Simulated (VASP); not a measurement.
Calculation: PBE GGA, VASP's PBE PAW potentials (set 64) (plane waves; VASP).

VASP input:

File KPOINTS:
```
Automatic mesh
0
G
  1 1 1
```

### INCAR
```
SYSTEM = Al35N36Si
PREC = Normal; ENCUT = 400; LREAL = Auto
LASPH = .True.; ISYM = 0; NELECT = 287.0
EDIFF = 1E-5; NELM = 100; NELMIN = 4
ALGO = Fast
ISMEAR = 0; SIGMA = 0.05
GGA = PE
ISPIN = 2; MAGMOM = 72*0.0139; NUPDOWN = 1
IBRION = 2; NSW = 60; ISIF = 2
EDIFFG = -0.03
LWAVE = .False.; LCHARG = .False.; LORBIT = 10
```

File POSCAR:
```
Al35N36Si
1.0
  4.6932676572  -8.1289780179   0.0000000000
  4.6932676572   8.1289780179   0.0000000000
  0.0000000000   0.0000000000  10.0192026156
Al N Si
35 36 1
Cart
  1.5644209880  -0.9032188765   2.5048006539
  1.5644209880   0.9032188765   0.0000000000
  1.5644209880  -0.9032188765   7.5144019617
  1.5423954829   0.9239071256   5.0018163874
  3.0852602925   1.8317026168   2.4609165464
  3.1288466692   3.6128836352   0.0000000000
  3.1433676394   1.7669553069   7.4996436762
  3.1173481635   3.6074047040   5.0575932883
  4.6932676572   4.5161025117   2.5048006539
  4.6932676572   6.3225402648   0.0000000000
  4.6932676572   4.5161025117   7.5144019617
  4.6932676572   6.3225402648   5.0096013078
  3.1288466692  -3.6128836352   2.5048006539
  3.1288419760  -1.8064377531   0.0000000000
  3.1288466692  -3.6128836352   7.5144019617
  3.1192489369  -1.8513910015   4.9854249719
  4.7179542451  -0.8930820410   2.5459695574
  4.6932676572   0.9032270055   0.0000000000
  4.6444248207  -0.8922447562   7.5508017248
  6.3005663385   1.8016823010   2.4939197999
  6.2576886452   3.6128836352   0.0000000000
  6.2100848313   1.8267439402   7.5437181486
  6.2454439099   3.5874643209   4.9857355672
  4.6932676572  -6.3225402648   2.5048006539
  4.6932676572  -4.5161025117   0.0000000000
  4.6932676572  -6.3225402648   7.5144019617
  4.6932676572  -4.5161025117   5.0096013078
  6.2576886452  -3.6128836352   2.5048006539
  6.2576933384  -1.8064377531   0.0000000000
  6.2576886452  -3.6128836352   7.5144019617
  6.2362357187  -1.8111037865   4.9825494607
  7.8221143264  -0.9032188765   2.5048006539
  7.8221143264   0.9032188765   0.0000000000
  7.8221143264  -0.9032188765   7.5144019617
  7.8270234844   0.9199157974   5.0105130552
  1.5644209880  -0.9032188765   4.4184683535
  1.5644209880   0.9032188765   1.9136676996
  1.5644209880  -0.9032188765   9.4280696613
  1.5644209880   0.9032188765   6.9232690074
  3.1335446301   1.8007312105   4.3717989077
  3.1288466692   3.6128836352   1.9136676996
  3.1288419760   1.8064377531   9.4280696613
  3.1288466692   3.6128836352   6.9232690074
  4.6932676572   4.5161025117   4.4184683535
  4.6932676572   6.3225402648   1.9136676996
  4.6932676572   4.5161025117   9.4280696613
  4.6932676572   6.3225402648   6.9232690074
  3.1288466692  -3.6128836352   4.4184683535
  3.1288419760  -1.8064377531   1.9136676996
  3.1288466692  -3.6128836352   9.4280696613
  3.1288419760  -1.8064377531   6.9232690074
  4.6744007212  -0.8759461553   4.3896631460
  4.6719743018   0.8804252222   1.8883692130
  4.6932676572  -0.9032270055   9.4280696613
  4.7170062050   0.9009021178   6.9434577007
  6.2310261916   1.7641345515   4.4250910464
  6.2576886452   3.6128836352   1.9136676996
  6.2576933384   1.8064377531   9.4280696613
  6.2576886452   3.6128836352   6.9232690074
  4.6932676572  -6.3225402648   4.4184683535
  4.6932676572  -4.5161025117   1.9136676996
  4.6932676572  -6.3225402648   9.4280696613
  4.6932676572  -4.5161025117   6.9232690074
  6.2576886452  -3.6128836352   4.4184683535
  6.2576933384  -1.8064377531   1.9136676996
  6.2576886452  -3.6128836352   9.4280696613
  6.2576933384  -1.8064377531   6.9232690074
  7.8221143264  -0.9032188765   4.4184683535
  7.8221143264   0.9032188765   1.9136676996
  7.8221143264  -0.9032188765   9.4280696613
  7.8221143264   0.9032188765   6.9232690074
  4.6690363163   0.9401244367   5.0022071363
```

POTCAR, in this order: Al N Si (PBE.64 set). Program: vasp_gam.

The resulting files:

**OSZICAR**
```
...
RMM:  17    -0.547034525235E+03    0.33132E-05   -0.24285E-05   491   0.943E-03
   1 F= -.54703453E+03 E0= -.54703339E+03  d E =-.547035E+03  mag=     1.0000
       N       E                     dE             d eps       ncg     rms          rms(c)
DAV:   1    -0.547605921659E+03   -0.57139E+00   -0.31224E+02   724   0.413E+01    0.573E+00
RMM:   2    -0.547913770945E+03   -0.30785E+00   -0.77911E+00   724   0.589E+00    0.197E+00
RMM:   3    -0.547817972784E+03    0.95798E-01   -0.93637E-01   724   0.211E+00    0.145E+00
RMM:   4    -0.547797419605E+03    0.20553E-01   -0.28169E-01   724   0.103E+00    0.667E-01
RMM:   5    -0.547799209387E+03   -0.17898E-02   -0.36634E-02   745   0.424E-01    0.340E-01
RMM:   6    -0.547799991803E+03   -0.78242E-03   -0.11057E-02   746   0.209E-01    0.127E-01
RMM:   7    -0.547800262498E+03   -0.27070E-03   -0.22360E-03   779   0.929E-02    0.774E-02
RMM:   8    -0.547800292721E+03   -0.30222E-04   -0.33122E-04   731   0.412E-02    0.308E-02
RMM:   9    -0.547800302929E+03   -0.10208E-04   -0.90399E-05   645   0.203E-02    0.117E-02
RMM:  10    -0.547800303470E+03   -0.54129E-06   -0.17801E-05   467   0.931E-03
   2 F= -.54780030E+03 E0= -.54780029E+03  d E =-.765778E+00  mag=     1.0000
       N       E                     dE             d eps       ncg     rms          rms(c)
DAV:   1    -0.547994326943E+03   -0.19402E+00   -0.31305E+01   744   0.136E+01    0.147E+00
RMM:   2    -0.548014942998E+03   -0.20616E-01   -0.68912E-01   724   0.174E+00    0.643E-01
RMM:   3    -0.548004992067E+03    0.99509E-02   -0.90859E-02   724   0.635E-01    0.431E-01
RMM:   4    -0.548003157529E+03    0.18345E-02   -0.28500E-02   724   0.314E-01    0.177E-01
RMM:   5    -0.548003369647E+03   -0.21212E-03   -0.42540E-03   768   0.132E-01    0.947E-02
RMM:   6    -0.548003434241E+03   -0.64595E-04   -0.76534E-04   749   0.583E-02    0.408E-02
RMM:   7    -0.548003449528E+03   -0.15287E-04   -0.14544E-04   720   0.255E-02    0.222E-02
RMM:   8    -0.548003452499E+03   -0.29708E-05   -0.30022E-05   495   0.118E-02
   3 F= -.54800345E+03 E0= -.54800342E+03  d E =-.968927E+00  mag=     1.0000
       N       E                     dE             d eps       ncg     rms          rms(c)
DAV:   1    -0.548096014744E+03   -0.92565E-01   -0.27735E+01   744   0.132E+01    0.126E+00
RMM:   2    -0.548123605638E+03   -0.27591E-01   -0.56470E-01   724   0.162E+00    0.583E-01
RMM:   3    -0.548118143184E+03    0.54625E-02   -0.69441E-02   724   0.575E-01    0.350E-01
RMM:   4    -0.548116581507E+03    0.15617E-02   -0.22933E-02   724   0.302E-01    0.121E-01
RMM:   5    -0.548116688429E+03   -0.10692E-03   -0.29185E-03   748   0.118E-01    0.770E-02
RMM:   6    -0.548116732378E+03   -0.43949E-04   -0.67269E-04   745   0.532E-02    0.379E-02
RMM:   7    -0.548116743163E+03   -0.10785E-04   -0.13942E-04   739   0.251E-02    0.232E-02
RMM:   8    -0.548116747255E+03   -0.40923E-05   -0.32996E-05   500   0.124E-02
   4 F= -.54811675E+03 E0= -.54811673E+03  d E =-.113295E+00  mag=     1.0000
       N       E                     dE             d eps       ncg     rms          rms(c)
DAV:   1    -0.548118665137E+03   -0.19220E-02   -0.40726E-01   816   0.158E+00    0.147E-01
RMM:   2    -0.548119054544E+03   -0.38941E-03   -0.81735E-03   724   0.192E-01    0.724E-02
RMM:   3    -0.548118970836E+03    0.83709E-04   -0.10399E-03   724   0.696E-02    0.448E-02
RMM:   4    -0.548118951023E+03    0.19813E-04   -0.31024E-04   723   0.354E-02    0.177E-02
RMM:   5    -0.548118952745E+03   -0.17226E-05   -0.41420E-05   535   0.141E-02
   5 F= -.54811895E+03 E0= -.54811894E+03  d E =-.115500E+00  mag=     1.0000
       N       E                     dE             d eps       ncg     rms          rms(c)
DAV:   1    -0.548134327055E+03   -0.15376E-01   -0.32306E+00   744   0.460E+00    0.296E-01
RMM:   2    -0.548137513846E+03   -0.31868E-02   -0.53816E-02   724   0.525E-01    0.164E-01
RMM:   3    -0.548137099523E+03    0.41432E-03   -0.57737E-03   724   0.180E-01    0.103E-01
RMM:   4    -0.548136835379E+03    0.26414E-03   -0.22343E-03   724   0.977E-02    0.318E-02
RMM:   5    -0.548136862379E+03   -0.27000E-04   -0.32747E-04   762   0.386E-02    0.232E-02
RMM:   6    -0.548136868328E+03   -0.59484E-05   -0.65811E-05   608   0.167E-02
   6 F= -.54813687E+03 E0= -.54813685E+03  d E =-.179156E-01  mag=     1.0000
       N       E                     dE             d eps       ncg     rms          rms(c)
DAV:   1    -0.548137632189E+03   -0.76981E-03   -0.28088E-01   816   0.135E+00    0.871E-02
RMM:   2    -0.548137909221E+03   -0.27703E-03   -0.46841E-03   724   0.154E-01    0.486E-02
RMM:   3    -0.548137874825E+03    0.34396E-04   -0.52421E-04   724   0.541E-02    0.306E-02
RMM:   4    -0.548137853925E+03    0.20900E-04   -0.19572E-04   720   0.290E-02    0.113E-02
RMM:   5    -0.548137856823E+03   -0.28981E-05   -0.29885E-05   494   0.117E-02
   7 F= -.54813786E+03 E0= -.54813783E+03  d E =-.189041E-01  mag=     1.0000
       N       E                     dE             d eps       ncg     rms          rms(c)
DAV:   1    -0.548143138902E+03   -0.52850E-02   -0.14287E+00   744   0.306E+00    0.207E-01
RMM:   2    -0.548144587838E+03   -0.14489E-02   -0.24856E-02   724   0.359E-01    0.113E-01
RMM:   3    -0.548144431414E+03    0.15642E-03   -0.30020E-03   725   0.128E-01    0.714E-02
RMM:   4    -0.548144352399E+03    0.79014E-04   -0.10840E-03   724   0.672E-02    0.248E-02
RMM:   5    -0.548144368353E+03   -0.15954E-04   -0.18649E-04   775   0.275E-02    0.179E-02
RMM:   6    -0.548144371008E+03   -0.26543E-05   -0.25826E-05   480   0.117E-02
   8 F= -.54814437E+03 E0= -.54814434E+03  d E =-.651418E-02  mag=     1.0000
       N       E                     dE             d eps       ncg     rms          rms(c)
DAV:   1    -0.548144418654E+03   -0.50301E-04   -0.15682E-02   856   0.320E-01    0.223E-02
RMM:   2    -0.548144435023E+03   -0.16369E-04   -0.27589E-04   724   0.376E-02    0.123E-02
RMM:   3    -0.548144433821E+03    0.12024E-05   -0.36159E-05   527   0.139E-02    0.796E-03
RMM:   4    -0.548144433195E+03    0.62595E-06   -0.10057E-05   437   0.671E-03
   9 F= -.54814443E+03 E0= -.54814441E+03  d E =-.657637E-02  mag=     1.0000
       N       E                     dE             d eps       ncg     rms          rms(c)
DAV:   1    -0.548146438727E+03   -0.20049E-02   -0.46212E-01   744   0.175E+00    0.115E-01
RMM:   2    -0.548146954233E+03   -0.51551E-03   -0.78105E-03   724   0.206E-01    0.638E-02
RMM:   3    -0.548146925127E+03    0.29106E-04   -0.93284E-04   727   0.729E-02    0.410E-02
RMM:   4    -0.548146901785E+03    0.23342E-04   -0.32689E-04   724   0.377E-02    0.148E-02
RMM:   5    -0.548146906449E+03   -0.46639E-05   -0.56754E-05   575   0.155E-02
  10 F= -.54814691E+03 E0= -.54814688E+03  d E =-.247325E-02  mag=     1.0000
       N       E                     dE             d eps       ncg     rms          rms(c)
DAV:   1    -0.548146943380E+03   -0.41595E-04   -0.11877E-02   856   0.282E-01    0.192E-02
RMM:   2    -0.548146958206E+03   -0.14826E-04   -0.21219E-04   724   0.344E-02    0.116E-02
RMM:   3    -0.548146957797E+03    0.40948E-06   -0.27169E-05   490   0.124E-02    0.773E-03
RMM:   4    -0.548146957388E+03    0.40898E-06   -0.79222E-06   431   0.602E-03
  11 F= -.54814696E+03 E0= -.54814693E+03  d E =-.252419E-02  mag=     1.0000
       N       E                     dE             d eps       ncg     rms          rms(c)
DAV:   1    -0.548147447684E+03   -0.48989E-03   -0.16997E-01   744   0.107E+00    0.700E-02
RMM:   2    -0.548147619199E+03   -0.17152E-03   -0.28102E-03   724   0.120E-01    0.363E-02
RMM:   3    -0.548147604615E+03    0.14584E-04   -0.34215E-04   727   0.431E-02    0.229E-02
RMM:   4    -0.548147595893E+03    0.87214E-05   -0.11149E-04   700   0.219E-02    0.801E-03
RMM:   5    -0.548147597278E+03   -0.13844E-05   -0.16424E-05   451   0.892E-03
  12 F= -.54814760E+03 E0= -.54814757E+03  d E =-.639890E-03  mag=     1.0000
```

OUTCAR:
```
------------------------ aborting loop because EDIFF is reached ----------------------------------------
  FORCE on cell =-STRESS in cart. coord.  units (eV):
  Direction    XX          YY          ZZ          XY          YZ          ZX
  --------------------------------------------------------------------------------------
  Total      -32.1609579    -31.9081548    -51.0019301     -0.0204050      0.0031750     -0.0055897
  in kB      -67.4008125    -66.8710042   -106.8864780     -0.0427636      0.0066540     -0.0117145
  external PRESSURE =     -80.3860982 kB  Pullay stress =       0.0000000 kB
  volume of cell :      764.49
      direct lattice vectors                 reciprocal lattice vectors
     4.693267657 -8.128978018  0.000000000     0.106535582 -0.061508347  0.000000000
     4.693267657  8.128978018  0.000000000     0.106535582  0.061508347  0.000000000
     0.000000000  0.000000000 10.019202616     0.000000000  0.000000000  0.099808342
  FREE ENERGIE OF THE ION-ELECTRON SYSTEM (eV)
  ---------------------------------------------------
  free  energy   TOTEN  =      -548.1475972778 eV

  energy  without entropy=     -548.1475445671  energy(sigma->0) =     -548.14757092

 total charge

# of ion       s       p       d       tot
------------------------------------------
    1        0.358   0.428   0.000   0.786
    2        0.357   0.425   0.000   0.783
    3        0.358   0.427   0.000   0.785
    4        0.356   0.420   0.000   0.776
    5        0.358   0.426   0.000   0.784
    6        0.357   0.425   0.000   0.783
    7        0.358   0.424   0.000   0.782
    8        0.356   0.421   0.000   0.776
    9        0.358   0.428   0.000   0.786
   10        0.358   0.428   0.000   0.786
   11        0.358   0.427   0.000   0.785
   12        0.357   0.428   0.000   0.785
   13        0.358   0.428   0.000   0.785
   14        0.357   0.425   0.000   0.783
   15        0.358   0.427   0.000   0.784
   16        0.356   0.420   0.000   0.776
   17        0.358   0.426   0.000   0.784
   18        0.360   0.434   0.000   0.793
   19        0.358   0.424   0.000   0.782
   20        0.358   0.426   0.000   0.784
   21        0.357   0.425   0.000   0.783
   22        0.358   0.424   0.000   0.782
   23        0.356   0.421   0.000   0.776
   24        0.358   0.428   0.000   0.785
   25        0.358   0.428   0.000   0.785
   26        0.358   0.427   0.000   0.784
   27        0.358   0.429   0.000   0.787
   28        0.358   0.428   0.000   0.785
   29        0.357   0.425   0.000   0.783
   30        0.358   0.427   0.000   0.784
   31        0.356   0.421   0.000   0.776
   32        0.358   0.428   0.000   0.786
   33        0.357   0.425   0.000   0.783
   34        0.358   0.427   0.000   0.785
   35        0.356   0.421   0.000   0.777
   36        1.230   2.584   0.000   3.814
   37        1.229   2.579   0.000   3.808
   38        1.229   2.581   0.000   3.810
   39        1.229   2.583   0.000   3.812
   40        1.226   2.573   0.000   3.800
   41        1.229   2.579   0.000   3.808
   42        1.228   2.579   0.000   3.808
   43        1.229   2.583   0.000   3.812
   44        1.230   2.584   0.000   3.814
   45        1.230   2.579   0.000   3.809
   46        1.229   2.581   0.000   3.810
   47        1.229   2.579   0.000   3.808
   48        1.229   2.571   0.000   3.800
   49        1.229   2.579   0.000   3.808
   50        1.229   2.578   0.000   3.808
   51        1.229   2.583   0.000   3.812
   52        1.226   2.574   0.000   3.800
   53        1.230   2.595   0.000   3.825
   54        1.228   2.579   0.000   3.808
   55        1.227   2.583   0.000   3.810
   56        1.226   2.573   0.000   3.800
   57        1.229   2.579   0.000   3.808
   58        1.228   2.579   0.000   3.808
   59        1.229   2.583   0.000   3.812
   60        1.229   2.571   0.000   3.799
   61        1.230   2.581   0.000   3.811
   62        1.229   2.578   0.000   3.808
   63        1.229   2.580   0.000   3.809
   64        1.229   2.571   0.000   3.800
   65        1.229   2.579   0.000   3.808
   66        1.229   2.578   0.000   3.808
   67        1.229   2.583   0.000   3.812
   68        1.230   2.585   0.000   3.814
   69        1.229   2.579   0.000   3.808
   70        1.229   2.581   0.000   3.810
   71        1.229   2.583   0.000   3.812
   72        0.663   0.913   0.000   1.576
--------------------------------------------------
tot         57.414 108.685   0.000 166.099

 magnetization (x)

# of ion       s       p       d       tot
------------------------------------------
    1       -0.000  -0.000   0.000  -0.001
    2       -0.000  -0.000   0.000  -0.001
    3       -0.000  -0.000   0.000  -0.001
    4       -0.000  -0.000   0.000  -0.000
    5       -0.000  -0.000   0.000  -0.001
    6       -0.000  -0.000   0.000  -0.001
    7       -0.000   0.000   0.000  -0.000
    8       -0.000  -0.000   0.000  -0.000
    9       -0.000  -0.000   0.000  -0.001
...
```
(Selected blocks of OUTCAR.)

CONTCAR:
```
Al35N36Si
   1.00000000000000
     4.6932676571999998   -8.1289780178999997    0.0000000000000000
     4.6932676571999998    8.1289780178999997    0.0000000000000000
     0.0000000000000000    0.0000000000000000   10.0192026155999994
  Al              N               Si
    35    36     1
Direct
     0.2220415605977297    0.1108056155959889    0.2487989729002473
     0.1113082625872582    0.2223704519522204    0.9992220950531553
     0.2217661487518317    0.1103514555041357    0.7500268179439031
     0.1114184898329005    0.2204164861138263    0.5001345127342018
     0.2236987952022881    0.4451209690253010    0.2477198865392644
     0.1112972052386965    0.5554542028973908    0.9991525806151251
     0.2200910535201122    0.4431672396012869    0.7484631613599687
     0.1113789644320171    0.5571046685952039    0.5002144094371951
     0.2220327507945775    0.7775507689990522    0.2488370138225645
     0.1110014193677636    0.8887164336765596    0.9993077687241748
     0.2218344492127558    0.7776541801388593    0.7500563525973082
     0.1107072775957776    0.8883838766997623    0.4993351421303657
     0.5557667919371629    0.1110355381664343    0.2486657873623442
     0.4443485120181544    0.2223766576358819    0.9992546712931742
     0.5553185101208132    0.1107093965365357    0.7498360964479223
     0.4420945008172088    0.2203836300463802    0.5001624394343043
     0.5544030191026751    0.4450232819581816    0.2477646287680439
     0.4442433480933260    0.5553163798921689    0.9988821400334398
     0.5559884210673208    0.4430591043431529    0.7484382844935120
     0.5545270329286388    0.7756834696792305    0.2477472294235726
     0.4443771035512710    0.8883981978940065    0.9993683233591925
     0.5560653558537595    0.7790456332295288    0.7484735827734118
     0.4421243199212910    0.8877655178480565    0.5001978651122546
     0.8885256631163985    0.1110167209984586    0.2485495312023666
     0.7777301231522774    0.2221644978699779    0.9990692671472913
     0.8885879651161054    0.1107668023838642    0.7497154325595667
     0.7774528041512645    0.2218188664239919    0.5001224686964556
     0.8885044243786211    0.4440430465627238    0.2485997742892009
     0.7772261210659830    0.5554247586944080    0.9993886906012649
     0.8884859983583895    0.4441399191796430    0.7497859254410683
     0.7786823974772852    0.5570858085109391    0.5002166092546658
     0.8887390658046902    0.7776517575959445    0.2489262978529871
     0.7772704661074932    0.8884020875562791    0.9992115688233846
     0.8888771105629023    0.7775775173959290    0.7501702895490837
     0.7787282430123340    0.8878184515825508    0.5002218054609493
     0.2217953438018654    0.1105164300858559    0.4411927149842240
     0.1114146344727660    0.2230134561082689    0.1925322249453602
     0.2221923383679900    0.1110911001168695    0.9420111158151561
     0.1109754043855002    0.2217922198239987    0.6911277080517274
     0.2350631540259180    0.4506443463978483    0.4448511762213002
     0.1113275188487747    0.5548549150915754    0.1924371313159849
     0.2230922192351806    0.4447850686874188    0.9395868694606163
     0.1109327704460255    0.5554053120183492    0.6912335469639798
     0.2218321773805260    0.7773583776887252    0.4412531971215517
     0.1109599542797725    0.8886526630728393    0.1918601213768332
     0.2222697397142974    0.7776194668513458    0.9420045340685982
     0.1107122176384130    0.8884258326409128    0.6915331106367377
     0.5554287503240798    0.1107120132609236    0.4417252449662579
     0.4448399141539849    0.2229530329496948    0.1925494542127837
     0.5552142381929417    0.1108051039453673    0.9420170379032418
     0.4439449972016212    0.2217135469765913    0.6911494114889349
     0.5485039004472700    0.4505680658081423    0.4449007505209192
     0.4441676893704837    0.5552431869123621    0.1900389074567781
     0.5548496370066002    0.4447629917813484    0.9396227603305434
     0.4440182709251549    0.5550387298919068    0.6797977404181192
     0.5485511076508449    0.7640361952513616    0.4448572280974139
     0.4448729536622845    0.8881941822075274    0.1926279090414037
     0.5548356393345573    0.7764704577393976    0.9396513142332039
     0.4440246954404935    0.8882978442251125    0.6911721214428365
     0.8884391577217160    0.1107507085268510    0.4416675182396139
     0.7777002206265398    0.2221236157575779    0.1916132118125165
     0.8888927303874493    0.1108318131341963    0.9418855500993852
     0.7775138778070586    0.2219113420584194    0.6919170844512850
     0.8884558287925739    0.4438906857005891    0.4417073750032062
     0.7765263219753664    0.5549051664028397    0.1926390687895868
     0.8888411462754109    0.4446538618863033    0.9419463574345017
     0.7773278315134184    0.5553877557815066    0.6911817673619595
     0.8885593828521995    0.7774086213547164    0.4413222937135555
     0.7766118311767874    0.8882206995322572    0.1924944598402648
     0.8885749844574153    0.7775443999807449    0.9420964107032328
     0.7773696657723764    0.8882772529621120    0.6912090303585157
     0.4440410794852643    0.5550081466042855    0.5007671178810386
```

At this cut-off the stress carries a Pulay error, which pulls relaxed volumes low. The cell is charged, with a uniform compensating background, and neither the energy nor the pressure is corrected for this: the large negative pressure isn't that of AlN with a dilute defect. The supercell is sampled at Γ alone, which is coarse: total energies, pressure and levels can be off, energies of defects by several tenths of an eV.

The cell is a supercell with a defect, built from AlN (wurtzite): Si_Al, charge +2. Silicon on an aluminium site is a single donor, so the second missing electron comes from the valence band: the unpaired spin is a hole spread over the nitrogen atoms, with almost none on silicon, and not a localised level of the defect.
